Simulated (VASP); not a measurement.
Level of theory: PBE GGA with D3 dispersion (zero damping), VASP's PBE PAW potentials (set 64) (plane waves; VASP).

A VASP calculation is set up with these files.

File POSCAR:
```
IrO2
1
    4.5288938432     0.0000000000     0.0000000000
    0.0000000000     4.5288938432     0.0000000000
    0.0000000000     0.0000000000     3.1802018253
Ir O
2 4
Direct
  0.0000000000   0.0000000000   0.0000000000
  0.5000000000   0.5000000000   0.5000000000
  0.3084051946   0.3084051946   1.0000000000
  0.8084051946   0.1915948054   0.5000000000
  0.1915948054   0.8084051946   0.5000000000
  0.6915948054   0.6915948054   0.0000000000
```

### INCAR
```
ALGO = Normal
EDIFF = 1E-6
EDIFFG = -0.02
ENCUT = 520
GGA = PE
IBRION = 2
ISIF = 3
ISMEAR = 1
IVDW = 11
LASPH = .TRUE.
LCHARG = .FALSE.
LMAXMIX = 6
LREAL = .FALSE.
LWAVE = .FALSE.
NELM = 100
NSW = 60
PREC = Accurate
SIGMA = 0.1
SYSTEM = IrO2
```

**KPOINTS**
```
K-points
0
gamma
6 6 9
```

POTCAR, in this order: Ir O (PBE.64 set). Program: vasp_std.

The run wrote:

File OUTCAR:
```
 ion  position               nearest neighbor table
   1  0.000  0.000  0.000-   3 1.98   6 1.98   5 2.01   4 2.01   4 2.01   5 2.01
   2  0.500  0.500  0.500-   4 1.98   5 1.98   3 2.01   6 2.01   3 2.01   6 2.01
   3  0.308  0.308  0.000-   1 1.98   2 2.01   2 2.01
   4  0.808  0.192  0.500-   2 1.98   1 2.01   1 2.01
   5  0.192  0.808  0.500-   2 1.98   1 2.01   1 2.01
   6  0.692  0.692  0.000-   1 1.98   2 2.01   2 2.01
  LATTYP: Found a simple tetragonal cell.
 ALAT       =     4.5288938432
 C/A-ratio  =     0.7022027752
 Subroutine PRICEL returns:
 Original cell was already a primitive cell.
 Subroutine GETGRP returns: Found 16 space group operations
The static configuration has the point symmetry D_2h.
 The point group associated with its full space group is D_4h.
The dynamic configuration has the point symmetry D_2h.
 Subroutine INISYM returns: Found 16 space group operations
 Subroutine IBZKPT returns following result:
 Found     50 irreducible k-points:

 Following reciprocal coordinates:
            Coordinates               Weight
  0.000000  0.000000  0.000000      1.000000
  0.166667  0.000000  0.000000      4.000000
  0.333333  0.000000  0.000000      4.000000
...
```

### OSZICAR
```
       N       E                     dE             d eps       ncg     rms          rms(c)
DAV:   1     0.479961013163E+03    0.47996E+03   -0.21651E+04  2500   0.167E+03
DAV:   2     0.925273809123E+01   -0.47071E+03   -0.46110E+03  2574   0.479E+02
DAV:   3    -0.479438110620E+02   -0.57197E+02   -0.55627E+02  3684   0.161E+02
DAV:   4    -0.501785768801E+02   -0.22348E+01   -0.22055E+01  3013   0.319E+01
DAV:   5    -0.502482174235E+02   -0.69641E-01   -0.69534E-01  3388   0.561E+00    0.482E+01
DAV:   6    -0.431320925881E+02    0.71161E+01   -0.53135E+01  3755   0.639E+01    0.225E+01
DAV:   7    -0.423803152971E+02    0.75178E+00   -0.67039E+00  3798   0.307E+01    0.146E+01
DAV:   8    -0.422716703410E+02    0.10864E+00   -0.65571E-01  3953   0.891E+00    0.973E-01
DAV:   9    -0.422678766460E+02    0.37937E-02   -0.29941E-02  3057   0.135E+00    0.485E-01
DAV:  10    -0.422657590101E+02    0.21176E-02   -0.73309E-03  3415   0.102E+00    0.141E-01
DAV:  11    -0.422656690146E+02    0.89996E-04   -0.13440E-03  3026   0.254E-01    0.555E-02
DAV:  12    -0.422656776628E+02   -0.86482E-05   -0.74006E-05  3589   0.117E-01    0.329E-02
DAV:  13    -0.422656780269E+02   -0.36409E-06   -0.17443E-05  3139   0.316E-02    0.454E-03
DAV:  14    -0.422656780603E+02   -0.33467E-07   -0.58889E-07  1767   0.650E-03
   1 F= -.43683911E+02 E0= -.43684271E+02  d E =-.436839E+02
       N       E                     dE             d eps       ncg     rms          rms(c)
DAV:   1    -0.422653955159E+02    0.28251E-03   -0.25258E-01  2509   0.437E+00    0.570E-01
DAV:   2    -0.422624469773E+02    0.29485E-02   -0.95142E-03  3244   0.775E-01    0.319E-01
DAV:   3    -0.422616690578E+02    0.77792E-03   -0.33811E-03  3153   0.490E-01    0.128E-01
DAV:   4    -0.422616646308E+02    0.44271E-05   -0.18273E-04  3034   0.105E-01    0.476E-02
DAV:   5    -0.422616574886E+02    0.71422E-05   -0.47858E-05  3293   0.479E-02    0.675E-03
DAV:   6    -0.422616575002E+02   -0.11549E-07   -0.33984E-06  2557   0.195E-02
   2 F= -.43683897E+02 E0= -.43684244E+02  d E =0.134453E-04
       N       E                     dE             d eps       ncg     rms          rms(c)
DAV:   1    -0.422649849077E+02   -0.33274E-02   -0.63681E-02  2505   0.219E+00    0.286E-01
DAV:   2    -0.422642401754E+02    0.74473E-03   -0.23807E-03  3234   0.389E-01    0.161E-01
DAV:   3    -0.422640398905E+02    0.20028E-03   -0.85147E-04  3166   0.244E-01    0.652E-02
DAV:   4    -0.422640370036E+02    0.28869E-05   -0.47093E-05  2928   0.531E-02    0.242E-02
DAV:   5    -0.422640333024E+02    0.37013E-05   -0.12762E-05  3321   0.257E-02    0.399E-03
DAV:   6    -0.422640331148E+02    0.18754E-06   -0.66712E-07  1497   0.106E-02
   3 F= -.43684259E+02 E0= -.43684613E+02  d E =-.347861E-03
```

OUTCAR:
```
------------------------ aborting loop because EDIFF is reached ----------------------------------------
 Edisp (eV)   -1.42023
  FORCE on cell =-STRESS in cart. coord.  units (eV):
  Direction    XX          YY          ZZ          XY          YZ          ZX
  --------------------------------------------------------------------------------------
  Total      -0.00391    -0.00391     0.08353     0.00000     0.00000     0.00000
  in kB      -0.09614    -0.09614     2.05541     0.00000     0.00000     0.00000
  external pressure =        0.62 kB  Pullay stress =        0.00 kB
  volume of cell :       65.11
      direct lattice vectors                 reciprocal lattice vectors
     4.524054676  0.000000000  0.000000000     0.221040653  0.000000000  0.000000000
     0.000000000  4.524054676  0.000000000     0.000000000  0.221040653  0.000000000
     0.000000000  0.000000000  3.181072979     0.000000000  0.000000000  0.314359339
  FREE ENERGIE OF THE ION-ELECTRON SYSTEM (eV)
  ---------------------------------------------------
  free  energy   TOTEN  =       -43.6842586318 eV

  energy  without entropy=      -43.6853203994  energy(sigma->0) =      -43.68461255

 reached required accuracy - stopping structural energy minimisation
```
(Selected blocks of OUTCAR.)

CONTCAR:
```
IrO2
   1.00000000000000
     4.5240546759309943    0.0000000000000000    0.0000000000000000
     0.0000000000000000    4.5240546759309943    0.0000000000000000
     0.0000000000000000    0.0000000000000000    3.1810729786014238
  Ir              O
     2     4
Direct
     0.0000000000000000    0.0000000000000000    0.0000000000000000
     0.5000000000000000    0.5000000000000000    0.5000000000000000
     0.3082785293680692    0.3082785293680692    0.0000000000000000
     0.8082785293680692    0.1917214706319308    0.5000000000000000
     0.1917214706319308    0.8082785293680692    0.5000000000000000
     0.6917214706319308    0.6917214706319308    0.0000000000000000
```

### OUTCAR
```
 val. band max:        5.8970683799   @ k =   0.3333   0.3333   0.2222

 cond. band min:       5.9295063169   @ k =   0.5000   0.3333   0.1111


 Fermi energy:         5.9282833553

 k-point     1 :       0.0000    0.0000    0.0000
  band No.  band energies     occupation
      1     -15.1029      2.00000
      2     -13.9270      2.00000
      3     -12.9055      2.00000
      4     -12.9055      2.00000
      5      -3.7070      2.00000
      6      -3.4608      2.00000
      7      -1.8695      2.00000
      8      -1.8695      2.00000
      9      -1.7458      2.00000
     10       0.8895      2.00000
     11       1.1591      2.00000
     12       1.1591      2.00000
     13       2.4457      2.00000
     14       3.1175      2.00000
     15       3.1175      2.00000
     16       3.3978      2.00000
     17       3.5656      2.00000
     18       3.5656      2.00000
     19       3.6336      2.00000
     20       3.7192      2.00000
     21       3.7827      2.00000
     22       6.6327     -0.00000
     23       7.1489     -0.00000
     24      10.0086      0.00000
     25      10.0816      0.00000

 k-point     2 :       0.1667    0.0000    0.0000
  band No.  band energies     occupation
      1     -14.9981      2.00000
      2     -13.9165      2.00000
      3     -13.0385      2.00000
      4     -12.9665      2.00000
      5      -3.4357      2.00000
      6      -3.2540      2.00000
      7      -1.8470      2.00000
      8      -1.8348      2.00000
      9      -1.5615      2.00000
     10       0.7200      2.00000
     11       0.7932      2.00000
     12       0.8051      2.00000
     13       1.9742      2.00000
     14       2.3214      2.00000
     15       2.8020      2.00000
     16       3.5935      2.00000
     17       3.6991      2.00000
     18       3.8099      2.00000
     19       4.0161      2.00000
     20       4.1061      2.00000
     21       4.1491      2.00000
     22       6.9109     -0.00000
     23       7.1299     -0.00000
...
```

Unless said otherwise, spin-orbit coupling is left out, though it shifts the bands of the heavy elements here.

The compound is IrO2 in the rutile structure. This run relaxes it. Symmetry was kept, so distortions that lower it aren't found. The start is the result of an earlier pass.
